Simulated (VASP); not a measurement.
# Au in VASP: notebook

The runs below take Au through single point, relaxation of the atoms, with PBE.

Program: VASP 6.6.1. These are calculated values, not measurements. Logs are shortened: lines on timing, memory, paths and dates and some standing lists are left out, and cuts for length are marked.

**1. The cell of the first run**

The cell holds a slab with vacuum, 11 atoms: a = 2.885 Å, b = 9.568 Å, c = 23.222 Å, α = 90.00°, β = 90.00°, γ = 98.67°.

**2. Single point, PBE**

INCAR

```
SYSTEM = Au
ALGO = Normal
DIPOL = 0.5 0.5 0.503
EDIFF = 1E-7
ENCUT = 520
GGA = PE
IDIPOL = 3
ISIF = 2
ISMEAR = -1
ISYM = 0
LASPH = .TRUE.
LCHARG = .FALSE.
LDIPOL = .TRUE.
LREAL = .FALSE.
LWAVE = .FALSE.
NBANDS = 72
NELM = 80
PREC = Accurate
SIGMA = 0.1
```

KPOINTS

```
k-points
0
G
  10 3 1
  0 0 0
```

POSCAR

```
Au
1.0
    2.8849956700     -0.0000000008      0.0000000000
   -1.4424978325      9.4590908704      0.0000000000
    0.0000000000      0.0000000000     23.2219416696
Au
11
Direct
    0.1162790700      0.2325581400      0.3660331303
    0.4883720950      0.9767441900      0.3928265042
    0.8604651150      0.7209302300      0.4196198782
    0.2361193704      0.4706647009      0.4356491761
    0.6141696605      0.2270448739      0.4774457221
    0.9784254639      0.9560450170      0.5043890223
    0.3414921019      0.6817449869      0.5278134664
    0.7203923416      0.4401212739      0.5724487754
    0.0961996854      0.1898503525      0.5890901583
    0.4745964606      0.9465512967      0.6178728916
    0.8493697408      0.6960732594      0.6347965742
```

Potentials or basis: VASP PAW PBE potentials, release 64 (Au).

The run is started by

```bash
$ cat potpaw_PBE.64/Au/POTCAR > POTCAR
$ mpirun -np 1 vasp_std > vasp.out
```

OUTCAR:

```text
SYSTEM = Au
   EDIFF = 1E-7
   ENCUT = 520
   GGA = PE
   ISIF = 2
   ISMEAR = -1
   ISYM = 0
   LASPH = .TRUE.
   LREAL = .FALSE.
   NELM = 80
   PREC = Accurate

 ion  position               nearest neighbor table
   1  0.116  0.233  0.366-   4 2.77   2 2.88   2 2.88   5 2.96   5 2.96
   2  0.488  0.977  0.393-   1 2.88   1 2.88   3 2.88   3 2.88   6 2.97   6 2.97   5 3.08
   3  0.860  0.721  0.420-   4 2.80   4 2.80   2 2.88   2 2.88   7 2.92   7 2.92   6 2.97
   4  0.236  0.471  0.436-   1 2.77   3 2.80   3 2.80   5 2.89   5 2.89   7 2.93   8 3.50   8 3.50

   5  0.614  0.227  0.477-   4 2.89   4 2.89   1 2.96   1 2.96   9 2.99   8 2.99   9 2.99   6 3.01
                             6 3.01   2 3.08
   6  0.978  0.956  0.504-   9 2.96   3 2.97   2 2.97   2 2.97  10 3.00   5 3.01  10 3.01   5 3.01
                             7 3.02   7 3.02
   7  0.341  0.682  0.528-  11 2.87  11 2.88   8 2.89   8 2.90   3 2.92   3 2.92   4 2.93   6 3.02
                             6 3.02  10 3.26
   8  0.720  0.440  0.572-   9 2.80   9 2.80  11 2.82   7 2.89   7 2.90   5 2.99   4 3.50   4 3.50

   9  0.096  0.190  0.589-  10 2.80  10 2.80   8 2.80   8 2.80   6 2.96   5 2.99   5 2.99
  10  0.475  0.947  0.618-   9 2.80   9 2.80  11 2.80  11 2.80   6 3.00   6 3.01   7 3.26
  11  0.849  0.696  0.635-  10 2.80  10 2.80   8 2.82   7 2.87   7 2.88

IMPORTANT INFORMATION: All symmetrisations will be switched off!
NOSYMM: (Re-)initialisation of all symmetry stuff for point group C_1.

----------------------------------------------------------------------------------------

                                     Primitive cell

  volume of cell :     633.7137

  direct lattice vectors                    reciprocal lattice vectors
     2.884995670 -0.000000001  0.000000000     0.346620971  0.052859202  0.000000000
    -1.442497832  9.459090870  0.000000000     0.000000000  0.105718405  0.000000000
     0.000000000  0.000000000 23.221941670     0.000000000  0.000000000  0.043062721

  length of vectors
     2.884995670  9.568448155 23.221941670     0.350628283  0.105718405  0.043062721

  position of ions in fractional coordinates (direct lattice)
     0.116279070  0.232558140  0.366033130
     0.488372095  0.976744190  0.392826504
     0.860465115  0.720930230  0.419619878
     0.236119370  0.470664701  0.435649176
     0.614169660  0.227044874  0.477445722
     0.978425464  0.956045017  0.504389022
     0.341492102  0.681744987  0.527813466
     0.720392342  0.440121274  0.572448775
     0.096199685  0.189850353  0.589090158
     0.474596461  0.946551297  0.617872892
     0.849369741  0.696073259  0.634796574

  ion indices of the primitive-cell ions
   primitive index   ion index
[... 116 lines left out ...]
     AMIX_MAG =   1.60;   BMIX_MAG =  1.00
  volume/ion in A,a.u.               =      57.61       388.77
  Fermi-wavevector in a.u.,A,eV,Ry     =   0.942697  1.781440 12.091201  0.888678
  Thomas-Fermi vector in A             =   2.070332
   LORBIT       =      0    0 simple, 1 ext, 2 COOP (PROOUT), +10 PAW based schemes
   GGA     = PE    functional components
   LHFCALC =     F    Hartree Fock is set to
   AEXX    =    0.0000 exact exchange contribution
   IVDW    =     0    specifies the selected vdW correction
   LEPSILON=     F    determine dielectric tensor
   LRPA    =     F    only Hartree local field effects (RPA)
 non-spin polarized calculation
  energy-cutoff  :      520.00
  volume of cell :      633.71
 maximum number of plane-waves:     17137
 NGX is ok and might be reduce to    24
   NGX = 11   NGY = 35   NGZ = 87

 dipolmoment           0.000000      0.000000     -0.000249 electrons x Angstroem

 number of electron     120.9999996 magnetization

 dipolmoment           0.000000      0.000000      0.003078 electrons x Angstroem

 Free energy of the ion-electron system (eV)
  ---------------------------------------------------
  ext. energy  EPLUGINS =         0.00000000
  ---------------------------------------------------
  free energy    TOTEN  =       -32.93968747 eV

  energy without entropy =      -32.83108037  energy(sigma->0) =      -32.88538392

 E-fermi :  -0.9487     XC(G=0):  -4.5914

 val. band max:       -0.9632425431   @ k =   0.2000   0.3333   0.0000
 cond. band min:      -0.9297497330   @ k =   0.1000   0.3333   0.0000
 fundamental gap:      0.0334928102
 Fermi energy:        -0.9487145591

 k-point     1 :       0.0000    0.0000    0.0000
  band No.  band energies     occupation
      1      -9.3790      2.00000
      2      -8.1762      2.00000
      3      -7.8702      2.00000
      4      -7.5744      2.00000
      5      -7.2888      2.00000
      6      -7.0617      2.00000
[... 1189 lines left out ...]
     71       4.0298      0.00000
     72       4.3056      0.00000

------------------------ aborting loop because EDIFF is reached ----------------------------------------

 vacuum level on the upper side and lower side of the slab       (xc-potential included)        -0.005        -0.037

  FORCE on cell =-STRESS in cart. coord.  units (eV):
  Direction    XX          YY          ZZ          XY          YZ          ZX
  --------------------------------------------------------------------------------------
  -------------------------------------------------------------------------------------
  Total       -7.3478002     -2.6054523     -0.4828379     -0.0894058      0.4671967     -0.0003689
  in kB      -18.5769678     -6.5871965     -1.2207279     -0.2260388      1.1811831     -0.0009326
  external PRESSURE =      -8.7949641 kB  Pullay stress =       0.0000000 kB

 VOLUME and BASIS-vectors are now :
 -----------------------------------------------------------------------------
  energy-cutoff  :      520.00
  volume of cell :      633.71
      direct lattice vectors                 reciprocal lattice vectors
     2.884995670 -0.000000001  0.000000000     0.346620971  0.052859202  0.000000000
    -1.442497832  9.459090870  0.000000000     0.000000000  0.105718405  0.000000000
     0.000000000  0.000000000 23.221941670     0.000000000  0.000000000  0.043062721

 POSITION                                       TOTAL-FORCE (eV/Angst)
 -----------------------------------------------------------------------------------
      0.00000      2.19979      8.50000         0.000344     -0.382681      0.212935
      0.00000      9.23911      9.12219        -0.000072     -0.026557     -0.011798
      1.44250      6.81934      9.74439        -0.000369      0.419101     -0.179895
      0.00227      4.45206     10.11662        -0.000013     -0.002567     -0.006239
      1.44437      2.14764     11.08722         0.000007     -0.004532      0.000921
      1.44366      9.04332     11.71289         0.000113      0.000700     -0.002754
      0.00179      6.44869     12.25685        -0.000184      0.002695      0.003636
      1.44345      4.16315     13.29337        -0.000058     -0.000434      0.001554
      0.00368      1.79581     13.67982        -0.000181      0.000188     -0.006938
      0.00381      8.95351     14.34821         0.000188     -0.006036     -0.004447
      1.44634      6.58422     14.74121         0.000225      0.000124     -0.006976
 -----------------------------------------------------------------------------------
    total drift:                                0.000146      0.000136     -0.000134

  FREE ENERGIE OF THE ION-ELECTRON SYSTEM (eV)
  ---------------------------------------------------
  free  energy   TOTEN  =       -32.9396874741 eV

  energy  without entropy=      -32.8310803653  energy(sigma->0) =      -32.88538392

 vacuum level on the upper side and lower side of the slab         4.250         4.221
```

OSZICAR:

```text
N       E                     dE             d eps       ncg     rms          rms(c)
DAV:   1     0.841951201743E+03    0.84195E+03   -0.50996E+04  2304   0.139E+03
DAV:   2     0.267503325779E+02   -0.81520E+03   -0.76119E+03  2800   0.276E+02
DAV:   3    -0.337968800247E+02   -0.60547E+02   -0.57010E+02  2656   0.671E+01
[... 17 lines left out ...]
DAV:  21    -0.329396860663E+02   -0.86552E-06   -0.23189E-08  1584   0.608E-04    0.175E-04
DAV:  22    -0.329396869929E+02   -0.92668E-06   -0.33479E-08  1528   0.319E-04    0.916E-05
DAV:  23    -0.329396872867E+02   -0.29375E-06   -0.90476E-09  1504   0.181E-04    0.659E-05
DAV:  24    -0.329396874359E+02   -0.14926E-06   -0.74478E-09  1440   0.149E-04    0.300E-05
DAV:  25    -0.329396874741E+02   -0.38161E-07   -0.24263E-09  1480   0.967E-05
   1 F= -.32939687E+02 E0= -.32885384E+02  d E =-.108607E+00
```

stdout:

```text
POSCAR found type information on POSCAR Au
 POSCAR found :  1 types and      11 ions
 scaLAPACK will be used
 LDA part: xc-table for (Slater+PW92), standard interpolation
 -----------------------------------------------------------------------------
|                                                                             |
|           W    W    AA    RRRRR   N    N  II  N    N   GGGG   !!!           |
|           W    W   A  A   R    R  NN   N  II  NN   N  G    G  !!!           |
|           W    W  A    A  R    R  N N  N  II  N N  N  G       !!!           |
|           W WW W  AAAAAA  RRRRR   N  N N  II  N  N N  G  GGG   !            |
|           WW  WW  A    A  R   R   N   NN  II  N   NN  G    G                |
|           W    W  A    A  R    R  N    N  II  N    N   GGGG   !!!           |
|                                                                             |
|     Your reciprocal lattice and k-lattice belong to different lattice       |
|     classes:                                                                |
|                                                                             |
|        The reciprocal lattice is base centered orthorhombic,                |
|        whereas your k-lattice is simple monoclinic.                         |
|                                                                             |
|     Results are often still useful ...                                      |
|                                                                             |
 -----------------------------------------------------------------------------

 POSCAR, INCAR and KPOINTS ok, starting setup
 FFT: planning ... GRIDC
 FFT: planning ... GRID_SOFT
 FFT: planning ... GRID
 WAVECAR not read
 entering main loop
```

Wall time 22 min (1 thread of Intel Xeon Platinum 8559C (Emerald Rapids), shared host); peak memory 0.88 GiB.

What came out:

```yaml
Free_energy: -32.9397 eV
Largest_force: 0.456 eV/Å
Band_gap_on_the_k_mesh: zero (an odd number of electrons rules out a gap without spin polarisation)
```

Forces on the atoms (eV/Å):
```
Au   0.000 -0.383  0.213
Au   0.000 -0.027 -0.012
Au   0.000  0.419 -0.180
Au   0.000 -0.003 -0.006
Au   0.000 -0.005  0.001
Au   0.000  0.001 -0.003
Au   0.000  0.003  0.004
Au   0.000  0.000  0.002
Au   0.000  0.000 -0.007
Au   0.000 -0.006 -0.004
Au   0.000  0.000 -0.007
```

Levels at points of the mesh, in eV from the Fermi level:
| k point | band 57 | band 58 | band 59 | band 60 | band 61 | band 62 | band 63 | band 64 |
| --- | --- | --- | --- | --- | --- | --- | --- | --- |
| (0.00, 0.00, 0.00) | -1.87 | -1.82 | -1.76 | -1.52 | -1.42 | -1.11 | -0.29 | 0.57 |
| (0.50, 0.00, 0.00) | 0.36 | 0.39 | 0.86 | 1.18 | 1.25 | 1.33 | 2.26 | 2.43 |

Caveat: spin-orbit coupling is left out, which moves the levels of the heavy elements.

**3. Relaxation of the atoms, PBE**

INCAR

```
SYSTEM = Au
PREC     = Accurate       ! precision mode
ENCUT    = 520            ! plane-wave cutoff, eV
EDIFF    = 1E-6           ! SCF threshold, eV
ISMEAR   = -1             ! smearing method
SIGMA    = 0.1            ! smearing width, eV
LREAL    = .False.        ! projectors in reciprocal space
LASPH    = .True.         ! aspherical terms in the spheres
NELM     = 100            ! most SCF steps
ALGO     = Normal         ! electronic algorithm
ISIF     = 2              ! what is computed and relaxed
LWAVE    = .False.        ! write WAVECAR
LCHARG   = .False.        ! write CHGCAR
LDIPOL   = .True.       
IDIPOL   = 3            
DIPOL    = 0.5 0.5 0.500
GGA      = PE             ! functional
IBRION   = 2              ! ionic algorithm
NSW      = 100            ! ionic steps
EDIFFG   = -0.015         ! ionic threshold
ISYM     = 0            
KPAR     = 8
```

KPOINTS

```
regular mesh
0
Gamma
  10 3 1
  0 0 0
```

POSCAR

```
Au
1.0
    2.8849956700      0.0000000000      0.0000000000
   -1.4424978300      9.4590908700      0.0000000000
    0.0000000000      0.0000000000     23.2219416696
Au
11
Selective dynamics
Direct
    0.1162790700      0.2325581400      0.3660331303  F F F
    0.4883720900      0.9767441900      0.3928265042  F F F
    0.8604651200      0.7209302300      0.4196198782  F F F
    0.2325581400      0.4651162800      0.4464132521  T T T
    0.6046511600      0.2093023300      0.4732066261  T T T
    0.9767441900      0.9534883700      0.5000000000  T T T
    0.3488372100      0.6976744200      0.5267933739  T T T
    0.7209302300      0.4418604700      0.5535867479  T T T
    0.0930232600      0.1860465100      0.5803801218  T T T
    0.4651162800      0.9302325600      0.6071734958  T T T
    0.8372093000      0.6744186000      0.6339668697  T T T
```

Potentials or basis: VASP PAW PBE potentials, release 64 (Au).

The run is started by

```bash
$ cat potpaw_PBE.64/Au/POTCAR > POTCAR
$ mpirun -np 8 vasp_std > vasp.out
```

Wall time 25 min (8 MPI ranks of Intel Xeon Platinum 8488C (Sapphire Rapids), shared host); peak memory 1 GiB.

Results (log left out):

```
Free energy               : -32.9392 eV
Energy gained by relaxing : 29.7 meV/atom
Ionic steps               : 21
Band gap on the k mesh    : zero (an odd number of electrons rules out a gap without spin polarisation)
```

The path:
```csv
step,energy change (eV),largest force on free atoms (eV/Å),pressure (GPa)
1,0.0000,0.8547,0.24
2,-0.0864,0.5962,0.05
3,-0.2054,0.4305,-0.31
4,-0.2249,0.5420,-0.42
5,-0.2274,0.5951,-0.47
6,-0.2797,0.3094,-0.60
7,-0.3000,0.2502,-0.68
8,-0.3124,0.1638,-0.72
9,-0.3131,0.1602,-0.73
10,-0.3185,0.1345,-0.77
11,-0.3204,0.1829,-0.80
12,-0.3242,0.0563,-0.83
13,-0.3244,0.0778,-0.84
14,-0.3258,0.0362,-0.84
15,-0.3260,0.0323,-0.84
16,-0.3260,0.0334,-0.84
17,-0.3264,0.0190,-0.84
18,-0.3264,0.0230,-0.85
19,-0.3265,0.0169,-0.86
20,-0.3265,0.0193,-0.86
21,-0.3266,0.0137,-0.86
```

Final structure:
```xyz
11
Lattice="2.8850 0.0000 0.0000 -1.4425 9.4591 0.0000 0.0000 0.0000 23.2219" Properties=species:S:1:pos:R:3 pbc="T T T"
Au    0.0000    2.1998    8.5000
Au    0.0000    9.2391    9.1222
Au    1.4425    6.8193    9.7444
Au    0.0022    4.4477   10.1053
Au    1.4438    2.1381   11.0832
Au    1.4427    9.0182   11.7055
Au    0.0001    6.4088   12.2547
Au    1.4411    4.1170   13.2925
Au    0.0014    1.7467   13.6720
Au    0.0017    8.8989   14.3323
Au    1.4445    6.5300   14.7403
```

Levels at points of the mesh, in eV from the Fermi level:
```
           k point  band 57  band 58  band 59  band 60  band 61  band 62  band 63  band 64
(0.00, 0.00, 0.00)    -1.87    -1.83    -1.76    -1.54    -1.43    -1.10    -0.28     0.57
(0.50, 0.00, 0.00)     0.36     0.38     0.86     1.17     1.25     1.33     2.28     2.42
```

Caveat: spin-orbit coupling is left out, which moves the levels of the heavy elements.

The gap in the log of VASP goes by the Fermi energy; the results here count the filled bands.